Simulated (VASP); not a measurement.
# BaNi2P2 with PBEsol + U: from relaxation to properties, part 8 of 13

Aim: relax BaNi2P2, then compute properties on the relaxed cell. Left out of this account: 1 further run (bands with PBEsol + U: it shows nothing beyond the runs told). The start is a computed cell from the Materials Project.

VASP 6.6.1, plane waves and PAW; the level of theory is named at each step.

Still holding for the runs below: This run allows spin, but its moments start at zero, where symmetry between the spins tends to hold them, although Ni can carry a moment. The k-mesh is coarse for a metal. A U on the itinerant d states of such a compound is hard to justify; it moves the bands at the Fermi level.

So far. Step 8 (Relaxing cell and atoms (PBEsol + U)): It ends with a largest force of 0.004 eV/Å and a pressure of 0.00 GPa. Step 9 (Second relaxation): It ends with a largest force of 0.002 eV/Å and a pressure of 0.05 GPa.

## (10) Single point with fields (PBEsol + U)

Level of this step: PBEsol, DFT+U (Ni d 3 eV), zero-moment start; plane waves and PAW (Ba_sv, Ni, P) (VASP).

The relaxed cell gets a fresh self-consistent run, on a basis set for its own volume, to fix the density and to check the remaining stress.

The input, INCAR:

```
SYSTEM = BaNi2P2
PREC = Accurate
ENCUT = 400
EDIFF = 1E-06
NELM = 100
ISMEAR = 0
SIGMA = 0.05
LREAL = .FALSE.
ALGO = Normal
GGA = PS
NBANDS = 28
ISPIN = 2
MAGMOM = -0 -0 -0 -0 -0
LDAU = .TRUE.
LDAUTYPE = 2
LDAUL = -1 2 -1
LDAUU = 0 3 0
LDAUJ = 0 0 0
LDAUPRINT = 1
LASPH = .TRUE.
LMAXMIX = 4
LORBIT = 11
LWAVE = .FALSE.
LCHARG = .TRUE.
ISIF = 2
LELF = .TRUE.
LVHAR = .TRUE.
```

The input, POSCAR:

```
BaNi2P2
1.0
   -3.8973107115      0.0000000000      0.0000000000
    0.0000000000      3.8973107115      0.0000000000
    1.9486553558     -1.9486553558     -5.8078094482
Ba Ni P
1 2 2
Direct
    0.0000000000      0.0000000000      0.0000000000
    0.7500000000      0.2500000000      0.5000000000
    0.2500000000      0.7500000000      0.5000000000
    0.3373467814      0.3373467814      0.6746935628
    0.6626532186      0.6626532186      0.3253064372
```

The input, KPOINTS:

```
Automatic mesh
0
Gamma
6 6 6
0 0 0
```

PAW data sets: Ba_sv, Ni and P (PBE family, release 64).

The run is started by

```bash
$ mpirun -np 8 vasp_std
```

The log of the run:

```text
[banner, memory and clock lines left out]
running    8 mpi-ranks, on    1 nodes
 distrk:  each k-point on    8 cores,    1 groups
 distr:  one band on    1 cores,    8 groups

 POSCAR found type information on POSCAR BaNiP
 POSCAR found :  3 types and       5 ions
 [... a notice as in an earlier step ...]

 [... a notice as in an earlier step ...]

 LDA part: xc-table for (Slater+PW92), standard interpolation
|                                                                             |
|           W    W    AA    RRRRR   N    N  II  N    N   GGGG   !!!           |
|           W    W   A  A   R    R  NN   N  II  NN   N  G    G  !!!           |
|           W    W  A    A  R    R  N N  N  II  N N  N  G       !!!           |
|           W WW W  AAAAAA  RRRRR   N  N N  II  N  N N  G  GGG   !            |
|           WW  WW  A    A  R   R   N   NN  II  N   NN  G    G                |
|           W    W  A    A  R    R  N    N  II  N    N   GGGG   !!!           |
|                                                                             |
|     The number of bands has been changed from the values supplied in        |
|     The orbitals not found in the WAVECAR file will be initialized with     |
|     random numbers, which is usually adequate. For correlated               |
|     calculations, however, you should redo the groundstate calculation.     |
|     I found NBANDS = 28. Now, NBANDS = 32.                                  |
|                                                                             |

 POSCAR, INCAR and KPOINTS ok, starting setup
 FFT: planning ... GRIDC
 FFT: planning ... GRID_SOFT
 FFT: planning ... GRID
 WAVECAR not read
 entering main loop
       N       E                     dE             d eps       ncg     rms          rms(c)
DAV:   1     0.257224993842E+03    0.25722E+03   -0.14938E+04  3840   0.109E+03
DAV:   2    -0.707063077873E+01   -0.26430E+03   -0.24884E+03  4064   0.271E+02
DAV:   3    -0.283855463519E+02   -0.21315E+02   -0.20878E+02  4680   0.908E+01
DAV:   4    -0.290508976482E+02   -0.66535E+00   -0.66285E+00  5216   0.149E+01
DAV:   5    -0.290678161649E+02   -0.16919E-01   -0.16913E-01  5040   0.220E+00    0.207E+01
DAV:   6    -0.345189118404E+02   -0.54511E+01   -0.60795E+01  4488   0.110E+02    0.264E+01
DAV:   7    -0.265680999333E+02    0.79508E+01   -0.18211E+01  4928   0.707E+01    0.567E+00
DAV:   8    -0.265018654583E+02    0.66234E-01   -0.28206E+00  5952   0.180E+01    0.398E+00
DAV:   9    -0.264420574229E+02    0.59808E-01   -0.47555E-01  5768   0.809E+00    0.878E-01
DAV:  10    -0.264429825255E+02   -0.92510E-03   -0.23781E-02  4504   0.863E-01    0.447E-01
DAV:  11    -0.264431838550E+02   -0.20133E-03   -0.13567E-03  5144   0.230E-01    0.227E-01
DAV:  12    -0.264433088482E+02   -0.12499E-03   -0.44696E-04  4968   0.135E-01    0.556E-02
DAV:  13    -0.264433076585E+02    0.11898E-05   -0.56605E-05  4920   0.633E-02    0.367E-02
DAV:  14    -0.264433051912E+02    0.24673E-05   -0.70253E-06  5808   0.192E-02    0.168E-02
DAV:  15    -0.264433045763E+02    0.61490E-06   -0.14411E-06  3392   0.690E-03
   1 F= -.26443305E+02 E0= -.26440511E+02  d E =-.558665E-02  mag=    -0.0000
```

The job ended after 28 s (8 MPI ranks of AMD EPYC 7R43, shared host; peak memory 0.82 GiB; 3.3 min of CPU time).

From OUTCAR (step 10):

```text
   k-points           NKPTS =     30   k-points in BZ     NKDIM =     30   number of bands    NBANDS=     32

   ENCUT  =  400.0 eV  29.40 Ry    5.42 a.u.   6.36  6.36 10.48*2*pi/ulx,y,z

   NELECT =      40.0000    total number of electrons

atom =   2  type =  2  l = 2

 onsite density matrix

spin component  1

  0.9126 -0.0000 -0.0000  0.0000  0.0000
 -0.0000  0.8605  0.0000 -0.0000 -0.0000
 -0.0000  0.0000  0.8824 -0.0000  0.0000
  0.0000 -0.0000 -0.0000  0.8605 -0.0000
  0.0000 -0.0000  0.0000 -0.0000  0.8143

spin component  2

 occupancies and eigenvectors

  o =  0.8143  v = -0.0000  0.0000 -0.0000  0.0000  1.0000  0.0000  0.0000  0.0000  0.0000  0.0000      0.0000  0.0000  0.0000  0.0000  0.0000  0.0000  0.0000  0.0000  0.0000  0.0000
  o =  0.8143  v =  0.0000  0.0000  0.0000  0.0000  0.0000 -0.0000  0.0000 -0.0000  0.0000  1.0000      0.0000  0.0000  0.0000  0.0000  0.0000  0.0000  0.0000  0.0000  0.0000  0.0000
  o =  0.8605  v = -0.0000  0.0446  0.0000  0.9990 -0.0000  0.0000  0.0000  0.0000  0.0000  0.0000      0.0000  0.0000  0.0000  0.0000  0.0000  0.0000  0.0000  0.0000  0.0000  0.0000
  o =  0.8605  v = -0.0000 -0.9990  0.0000  0.0446  0.0000  0.0000  0.0000  0.0000  0.0000  0.0000      0.0000  0.0000  0.0000  0.0000  0.0000  0.0000  0.0000  0.0000  0.0000  0.0000
  o =  0.8605  v =  0.0000  0.0000  0.0000  0.0000  0.0000 -0.0000 -0.9829  0.0000  0.1843  0.0000      0.0000  0.0000  0.0000  0.0000  0.0000  0.0000  0.0000  0.0000  0.0000  0.0000
  o =  0.8605  v =  0.0000  0.0000  0.0000  0.0000  0.0000 -0.0000  0.1843  0.0000  0.9829 -0.0000      0.0000  0.0000  0.0000  0.0000  0.0000  0.0000  0.0000  0.0000  0.0000  0.0000
  o =  0.8824  v =  0.0000  0.0000  0.0000  0.0000  0.0000 -0.0000 -0.0000 -1.0000  0.0000 -0.0000      0.0000  0.0000  0.0000  0.0000  0.0000  0.0000  0.0000  0.0000  0.0000  0.0000
  o =  0.8824  v = -0.0000 -0.0000 -1.0000  0.0000 -0.0000  0.0000  0.0000  0.0000  0.0000  0.0000      0.0000  0.0000  0.0000  0.0000  0.0000  0.0000  0.0000  0.0000  0.0000  0.0000
  o =  0.9126  v =  1.0000 -0.0000 -0.0000  0.0000  0.0000  0.0000  0.0000  0.0000  0.0000  0.0000      0.0000  0.0000  0.0000  0.0000  0.0000  0.0000  0.0000  0.0000  0.0000  0.0000
  o =  0.9126  v =  0.0000  0.0000  0.0000  0.0000  0.0000  1.0000 -0.0000 -0.0000  0.0000  0.0000      0.0000  0.0000  0.0000  0.0000  0.0000  0.0000  0.0000  0.0000  0.0000  0.0000

atom =   3  type =  2  l = 2

 onsite density matrix

spin component  1

spin component  2

 occupancies and eigenvectors

  o =  0.8143  v = -0.0000  0.0000  0.0000  0.0000  1.0000  0.0000  0.0000  0.0000  0.0000  0.0000      0.0000  0.0000  0.0000  0.0000  0.0000  0.0000  0.0000  0.0000  0.0000  0.0000
  o =  0.8143  v =  0.0000  0.0000  0.0000  0.0000  0.0000 -0.0000  0.0000 -0.0000  0.0000  1.0000      0.0000  0.0000  0.0000  0.0000  0.0000  0.0000  0.0000  0.0000  0.0000  0.0000
  o =  0.8605  v = -0.0000 -0.3651  0.0000  0.9310 -0.0000  0.0000  0.0000  0.0000  0.0000  0.0000      0.0000  0.0000  0.0000  0.0000  0.0000  0.0000  0.0000  0.0000  0.0000  0.0000
  o =  0.8605  v =  0.0000  0.9310 -0.0000  0.3651 -0.0000  0.0000  0.0000  0.0000  0.0000  0.0000      0.0000  0.0000  0.0000  0.0000  0.0000  0.0000  0.0000  0.0000  0.0000  0.0000
  o =  0.8605  v =  0.0000  0.0000  0.0000  0.0000  0.0000 -0.0000 -0.6354  0.0000  0.7722 -0.0000      0.0000  0.0000  0.0000  0.0000  0.0000  0.0000  0.0000  0.0000  0.0000  0.0000
  o =  0.8605  v =  0.0000  0.0000  0.0000  0.0000  0.0000  0.0000  0.7722 -0.0000  0.6354 -0.0000      0.0000  0.0000  0.0000  0.0000  0.0000  0.0000  0.0000  0.0000  0.0000  0.0000
  o =  0.8824  v =  0.0000  0.0000  0.0000  0.0000  0.0000 -0.0000 -0.0000 -1.0000  0.0000 -0.0000      0.0000  0.0000  0.0000  0.0000  0.0000  0.0000  0.0000  0.0000  0.0000  0.0000
  o =  0.8824  v = -0.0000 -0.0000 -1.0000  0.0000  0.0000  0.0000  0.0000  0.0000  0.0000  0.0000      0.0000  0.0000  0.0000  0.0000  0.0000  0.0000  0.0000  0.0000  0.0000  0.0000
  o =  0.9126  v =  1.0000 -0.0000 -0.0000  0.0000  0.0000  0.0000  0.0000  0.0000  0.0000  0.0000      0.0000  0.0000  0.0000  0.0000  0.0000  0.0000  0.0000  0.0000  0.0000  0.0000
  o =  0.9126  v =  0.0000  0.0000  0.0000  0.0000  0.0000  1.0000 -0.0000 -0.0000  0.0000  0.0000      0.0000  0.0000  0.0000  0.0000  0.0000  0.0000  0.0000  0.0000  0.0000  0.0000

 E-fermi :   6.5377

 spin component 1
 k-point     1 :       0.0000    0.0000    0.0000
  band No.  band energies     occupation
    ...
     15       4.4825      1.00000
     16       4.7814      1.00000
     17       4.9996      1.00000
     18       4.9996      1.00000
     19       5.0284      1.00000
     20       6.9580      0.00000
     21       8.5613      0.00000
     22       8.5613      0.00000
     23       9.4472      0.00000
     24       9.7482      0.00000
    ...

 k-point     2 :       0.1667    0.0000   -0.0000
  band No.  band energies     occupation
    ...
     15       4.3419      1.00000
     16       4.5669      1.00000
     17       4.6287      1.00000
     18       4.8967      1.00000
     19       5.6151      1.00000
     20       6.7849      0.00000
     21       8.1880      0.00000
     22       8.4898      0.00000
     23       8.9481      0.00000
     24      10.2231      0.00000
    ...

  Total        0.0260731      0.0260731      0.0060015      0.0000000      0.0000000     -0.0000000
  in kB        0.4735440      0.4735440      0.1090012      0.0000000      0.0000000     -0.0000000
  external PRESSURE =       0.3520297 kB  Pullay stress =       0.0000000 kB

 POSITION                                       TOTAL-FORCE (eV/Angst)
 -----------------------------------------------------------------------------------
      0.00000      0.00000      0.00000         0.000000     -0.000000      0.000000
     -1.94866     -0.00000     -2.90390        -0.000000     -0.000000      0.000000
      0.00000      1.94866     -2.90390        -0.000000      0.000000      0.000000
      0.00000     -0.00000     -3.91849         0.000000     -0.000000     -0.001798
     -1.94866      1.94866     -1.88932        -0.000000      0.000000      0.001798
 -----------------------------------------------------------------------------------
    total drift:                               -0.000000      0.000000     -0.000000

  FREE ENERGIE OF THE ION-ELECTRON SYSTEM (eV)
  ---------------------------------------------------
  free  energy   TOTEN  =       -26.4433045763 eV

  energy  without entropy=      -26.4377179284  energy(sigma->0) =      -26.44051125

 magnetization (x)
# of ion       s       p       d       tot
------------------------------------------
    1       -0.000  -0.000  -0.000  -0.000
    2       -0.000  -0.000  -0.000  -0.000
    3       -0.000  -0.000  -0.000  -0.000
    4        0.000  -0.000   0.000  -0.000
    5        0.000  -0.000   0.000  -0.000
--------------------------------------------------
tot         -0.000  -0.000  -0.000  -0.000

[... 3 parts as in an earlier step ...]

[... 13 further parts left out ...]
```

With spin, VASP writes an ELF for each channel.

Numbers from this step:

```yaml
scf_cycles: 15
bands: 32
pressure: 0.03520 GPa
```

Valence electrons inside each PAW sphere by angular momentum. Sphere charges, by row:

```
atom  s (e)  p (e)  d (e)  tot (e)
 Ba1  2.006  5.584  0.384    7.974
 Ni2    0.5  0.594  8.625    9.719
 Ni3    0.5  0.594  8.625    9.719
  P4  1.031  1.451      0    2.482
  P5  1.031  1.451      0    2.482
```

Electrostatic potential energy in the ac plane of the conventional cell at fractional y = 0.000, with atoms of Ba and Ni and P within 0.2 Å of it. With pseudopotentials it is smooth inside the atoms' cores, unlike the true potential.

Ten even steps from '0' (-86 eV) to '9' (3 eV), each cell a mean:
```
66788999998776
78889999999887
99999999999999
99999999999999
99999865789999
99998400168999
56898521368875
01489887899730
01589999999730
67899999999986
99999999999999
99999999999999
99999999999999
99999999999999
35799999999864
00489999999720
12588865788741
78897400168987
99998521369999
99999887899999
99999999999999
88999999999988
77889999998877
66788999998776
```
Columns run along a (3.9 Å; values clipped at the 3rd and 97th percentile), rows up along c (11.6 Å), edges of the conventional cell, whose origin can differ from the input's. Atoms in or near the plane, at fractional coordinates: Ba at (0.00, 0.00), Ni at (0.50, 0.75), Ni at (0.50, 0.25), P at (0.00, 0.66), P at (0.00, 0.34).

Valence density in the ac plane of the conventional cell at fractional y = 0.000, with atoms of Ba and Ni and P within 0.2 Å of it. It is the smooth field of the valence electrons, not physical close to the nuclei.

Ten steps, logarithmic in the rise over the least value, from '0' (0 e/Å³) to '9' (11 e/Å³), each cell a mean:
```
45543211224555
55432211123445
33222222222223
22222233222222
22223567643222
33335799964333
44444789864444
13444455444442
23443222233443
44332222222344
32222111122223
22211111111122
22221111111222
33322211122233
44432222223344
03443333333442
34444567644443
44335799964334
22234789863322
22223355432222
22222222222222
43322222222233
55542211123455
45553211224554
```
Columns run along a (3.9 Å), rows up along c (11.6 Å), edges of the conventional cell, whose origin can differ from the input's. Atoms in or near the plane, at fractional coordinates: Ba at (0.00, 0.00), Ni at (0.50, 0.75), Ni at (0.50, 0.25), P at (0.00, 0.66), P at (0.00, 0.34).

ELF of up spins in the ac plane of the conventional cell at fractional y = 0.000, with atoms of Ba and Ni and P within 0.2 Å of it. It is the smooth field of the valence electrons, not physical close to the nuclei.

Ten even steps from '0' (0.01) to '9' (0.87), each cell a mean:
```
78996200048998
99862100014799
54211122111134
00011222221100
22221111111222
55421000012355
67753100014677
35885321236874
56886422357986
99986322247999
88752100013678
32210000000123
44321000001234
99864210125789
89986422357999
35886422347874
46874211135875
77642000013577
44321000012244
11112211221111
10011222221101
76521111111357
99984100026999
68997200148997
```
Columns run along a (3.9 Å), rows up along c (11.6 Å), edges of the conventional cell, whose origin can differ from the input's. Atoms in or near the plane, at fractional coordinates: Ba at (0.00, 0.00), Ni at (0.50, 0.75), Ni at (0.50, 0.25), P at (0.00, 0.66), P at (0.00, 0.34).

In this run the pressure is 0.04 GPa, small enough to go on.

[end of part 8 of 13]

[Lines on the potential files, build, host, timing and source positions are cut from VASP's logs without a mark.]

[Logs are printed without paths, hosts, clocks, repeated set-up lines and the standing remarks that a program may print on its own settings, such as how far it seeks lower states.]

[Hosts, paths, dates, database ids (printed as entryN), source tags and the programs' standing remarks are cut or masked in the printed files.]

[A measured line is paired with the nearest computed mode of its activity, which favours agreement.]

[In band tables of VASP the shares of atoms and orbitals are scaled to a sum of 1 inside the atoms' spheres.]
